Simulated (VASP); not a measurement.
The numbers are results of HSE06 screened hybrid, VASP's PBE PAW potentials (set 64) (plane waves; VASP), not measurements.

VASP ran on this input.

### KPOINTS
```
Automatic mesh
0
gamma
  1 1 1
```

File POSCAR:
```
Ga31P32
1
   11.0671092088     0.0000000000     0.0000000000
    0.0000000000    11.0671092088     0.0000000000
    0.0000000000     0.0000000000    11.0671092088
Ga P
31 32
Direct
  0.5000993865   0.0005621372   0.0001975757
  0.7490085347   0.2507864302   0.9996459332
  0.7490571559   0.9992297096   0.2512717886
  0.0000117818   0.9999583801   0.0000066298
  0.2512765500   0.2510929905   0.0009574448
  0.4999811587   0.5000564036   0.0003598123
  0.7488673728   0.7488653472   0.0008005863
  0.2512778408   0.0012004582   0.2513056556
  0.5062610525   0.2546919919   0.2547158065
  0.7456810224   0.4937946032   0.2543817377
  0.5000209673   0.0003138826   0.5000797809
  0.7455769919   0.2545877939   0.4938519232
  0.7487346746   0.0009246642   0.7487414124
  0.0000497031   0.4997576703   0.0003389765
  0.2509878492   0.7491226063   0.9995501105
  0.0009353031   0.2510769333   0.2511818895
  0.2542139371   0.5053691699   0.2541177867
  0.4947119301   0.7460968542   0.2538728164
  0.9999025630   0.0002501839   0.4999797152
  0.2544545372   0.2545257958   0.5057488388
  0.7459388602   0.7457439643   0.5052503440
  0.2512192569   0.9992975343   0.7489059842
  0.4943834034   0.2543793023   0.7458357066
  0.7462038983   0.5048298883   0.7463755557
  0.9991870614   0.7490191776   0.2513327199
  0.0000844637   0.5000964948   0.5000438269
  0.2540018405   0.7460851135   0.4945539908
  0.9994417364   0.2509419863   0.7488783275
  0.2539439730   0.4944276910   0.7461863902
  0.5051401227   0.7461696155   0.7465141983
  0.0007205547   0.7489443355   0.7487301857
  0.6249776149   0.1249207594   0.1254192562
  0.8752742187   0.3749011239   0.1251021913
  0.8751410753   0.1251069795   0.3750610217
  0.1253459451   0.1252853878   0.1253061278
  0.3757164905   0.3753904568   0.1269553134
  0.6247193928   0.6244075195   0.1268016108
  0.8747444833   0.8747559501   0.1253114262
  0.3757730138   0.1271898956   0.3756489789
  0.6169483674   0.3835285923   0.3831657035
  0.8732844349   0.6243457231   0.3754209967
  0.6244730542   0.1270574555   0.6243422801
  0.8734483990   0.3753066870   0.6244209535
  0.8747065385   0.1251659574   0.8746997278
  0.1247619830   0.6251011452   0.1251716367
  0.3750098846   0.8755692161   0.1250079764
  0.1268276498   0.3755447622   0.3756349032
  0.3818645003   0.6184390416   0.3818091862
  0.6245124248   0.8733749592   0.3756092549
  0.1251758002   0.1249329283   0.6248870250
  0.3822779869   0.3829238684   0.6180238454
  0.6184461102   0.6184571073   0.6190390768
  0.8749266059   0.8752540360   0.6249160740
  0.3750615416   0.1251110981   0.8751673537
  0.6244872160   0.3752520911   0.8737203987
  0.8753108141   0.6250581505   0.8753025354
  0.1249077530   0.8755025123   0.3750350881
  0.1266596656   0.6245802909   0.6246190296
  0.3755258521   0.8734350634   0.6245669396
  0.1248432147   0.3748817191   0.8754849724
  0.3752411463   0.6245273078   0.8737041267
  0.6250325715   0.8754563244   0.8753405223
  0.1252237674   0.8748437808   0.8746630161
```

INCAR:
```
! general
SYSTEM  =Ga31P32
PREC    =Normal
ENCUT   =400   ! plane-wave cut-off (eV)
LREAL   =Auto   ! projection in real space or not
LASPH   =T   ! aspherical one-centre terms
ISYM    =0
NELECT  =255.0

! electronic loop
EDIFF   =1E-5
NELM    =50   ! most electronic steps
NELMIN  =4
ALGO    =Normal   ! blocked Davidson
LMAXMIX =4   ! l cut-off of mixed one-centre charges

! smearing
ISMEAR  =0
SIGMA   =0.05

! functional
GGA     =PE   ! PBE
LHFCALC =T
AEXX    =0.25
HFSCREEN=0.2
PRECFOCK=Fast

! spin
ISPIN   =2   ! spin-polarised
MAGMOM  =63*0.0159
NUPDOWN =1

! ions
ISIF    =0

! output
LWAVE   =F
LCHARG  =F
LORBIT  =10
```

POTCAR, in this order: Ga P (PBE.64 set). Program: vasp_gam. Read from the step before: WAVECAR.

Output of the run:

OSZICAR:
```
       N       E                     dE             d eps       ncg     rms          rms(c)
DAV:   1    -0.328077343338E+03   -0.32808E+03   -0.16762E+01   648   0.106E+01    0.106E+01
DAV:   2    -0.328235550483E+03   -0.15821E+00   -0.59677E-01   729   0.145E+00    0.708E+00
DAV:   3    -0.328234204199E+03    0.13463E-02   -0.14034E-01   756   0.740E-01    0.417E+00
DAV:   4    -0.328213500468E+03    0.20704E-01   -0.12180E-01   729   0.615E-01    0.235E+00
DAV:   5    -0.328209926385E+03    0.35741E-02   -0.41774E-02   729   0.348E-01    0.137E+00
DAV:   6    -0.328207460239E+03    0.24661E-02   -0.47781E-03   711   0.130E-01    0.797E-01
DAV:   7    -0.328206297394E+03    0.11628E-02   -0.14357E-03   720   0.681E-02    0.452E-01
DAV:   8    -0.328205956000E+03    0.34139E-03   -0.61604E-04   702   0.420E-02    0.240E-01
DAV:   9    -0.328205869807E+03    0.86193E-04   -0.15651E-04   729   0.229E-02    0.126E-01
DAV:  10    -0.328205855119E+03    0.14687E-04   -0.50343E-05   711   0.136E-02    0.683E-02
DAV:  11    -0.328205864086E+03   -0.89666E-05   -0.32632E-05   585   0.976E-03
   1 F= -.32820586E+03 E0= -.32820586E+03  d E =-.545735E-05  mag=     1.0000
```

### OUTCAR
```
------------------------ aborting loop because EDIFF is reached ----------------------------------------
  volume of cell :     1355.51
      direct lattice vectors                 reciprocal lattice vectors
    11.067109209  0.000000000  0.000000000     0.090357832  0.000000000  0.000000000
     0.000000000 11.067109209  0.000000000     0.000000000  0.090357832  0.000000000
     0.000000000  0.000000000 11.067109209     0.000000000  0.000000000  0.090357832
  FREE ENERGIE OF THE ION-ELECTRON SYSTEM (eV)
  ---------------------------------------------------
  free  energy   TOTEN  =      -328.2058640860 eV

  energy  without entropy=     -328.2058586287  energy(sigma->0) =     -328.20586136

  exchange ACFDT corr.  =         0.00000000  see jH, gK, PRB 81, 115126

 total charge

# of ion       s       p       d       tot
------------------------------------------
    1        1.086   1.292   0.171   2.549
    2        1.079   1.280   0.168   2.528
    3        1.080   1.282   0.169   2.530
    4        1.079   1.280   0.168   2.527
    5        1.080   1.282   0.169   2.531
    6        1.080   1.284   0.169   2.533
    7        1.080   1.283   0.168   2.532
    8        1.080   1.281   0.169   2.530
    9        1.086   1.262   0.168   2.517
   10        1.085   1.268   0.169   2.522
   11        1.080   1.284   0.169   2.533
   12        1.085   1.267   0.168   2.520
   13        1.080   1.283   0.168   2.532
   14        1.087   1.291   0.170   2.548
   15        1.079   1.280   0.168   2.528
   16        1.080   1.282   0.169   2.531
   17        1.085   1.262   0.168   2.515
   18        1.084   1.271   0.168   2.523
   19        1.086   1.291   0.170   2.548
   20        1.085   1.261   0.168   2.515
   21        1.083   1.272   0.166   2.521
   22        1.080   1.282   0.168   2.530
   23        1.084   1.269   0.168   2.522
   24        1.083   1.270   0.166   2.519
   25        1.080   1.281   0.168   2.529
   26        1.080   1.284   0.169   2.533
   27        1.084   1.270   0.168   2.523
   28        1.079   1.280   0.168   2.527
   29        1.085   1.270   0.169   2.523
   30        1.083   1.274   0.166   2.522
   31        1.080   1.283   0.168   2.532
   32        1.011   1.534   0.000   2.545
   33        1.010   1.537   0.000   2.547
   34        1.010   1.537   0.000   2.547
   35        1.009   1.538   0.000   2.547
   36        1.009   1.534   0.000   2.543
   37        1.009   1.535   0.000   2.543
   38        1.009   1.537   0.000   2.547
   39        1.009   1.534   0.000   2.543
   40        1.053   1.470   0.000   2.523
   41        1.009   1.534   0.000   2.543
   42        1.009   1.534   0.000   2.543
   43        1.009   1.534   0.000   2.543
   44        1.009   1.537   0.000   2.546
   45        1.012   1.531   0.000   2.543
   46        1.010   1.536   0.000   2.546
   47        1.009   1.534   0.000   2.543
   48        1.050   1.469   0.000   2.519
   49        1.008   1.534   0.000   2.543
   50        1.012   1.532   0.000   2.544
   51        1.051   1.469   0.000   2.520
   52        1.050   1.446   0.000   2.496
   53        1.013   1.530   0.000   2.542
   54        1.010   1.536   0.000   2.546
   55        1.009   1.534   0.000   2.543
   56        1.013   1.529   0.000   2.542
   57        1.010   1.535   0.000   2.546
   58        1.009   1.535   0.000   2.543
   59        1.008   1.535   0.000   2.543
   60        1.010   1.536   0.000   2.546
   61        1.008   1.534   0.000   2.543
   62        1.012   1.531   0.000   2.543
   63        1.009   1.537   0.000   2.546
--------------------------------------------------
tot         66.028  88.420   5.220 159.668

 magnetization (x)

# of ion       s       p       d       tot
------------------------------------------
    1       -0.001   0.003   0.002   0.003
    2       -0.000   0.000   0.001   0.000
    3       -0.000  -0.000   0.000  -0.000
    4       -0.000   0.000   0.001   0.000
    5       -0.000   0.001   0.001   0.001
    6       -0.000  -0.000   0.000  -0.000
    7       -0.001  -0.002   0.001  -0.001
    8       -0.000   0.001   0.001   0.001
    9       -0.000   0.008   0.002   0.010
   10       -0.000  -0.001   0.001  -0.001
   11       -0.000  -0.000   0.000  -0.000
   12       -0.000  -0.001   0.001  -0.000
   13       -0.001  -0.002   0.001  -0.001
   14       -0.002   0.004   0.003   0.005
   15       -0.001  -0.001   0.001  -0.000
   16       -0.000   0.001   0.001   0.002
   17       -0.001   0.011   0.003   0.014
   18       -0.001  -0.002   0.001  -0.002
   19       -0.001   0.004   0.002   0.005
   20       -0.001   0.010   0.003   0.012
   21       -0.003   0.003   0.006   0.006
   22       -0.001  -0.000   0.001  -0.000
...
```
(Selected blocks of OUTCAR.)

The cell is charged, with a uniform compensating background. The supercell is sampled at Γ alone, which is coarse: total energies, pressure and levels can be off, energies of defects by several tenths of an eV.

The cell is a supercell with a defect, built from GaP (zinc blende): vac_Ga, charge -2. The cell's shape comes from a PBE relaxation.
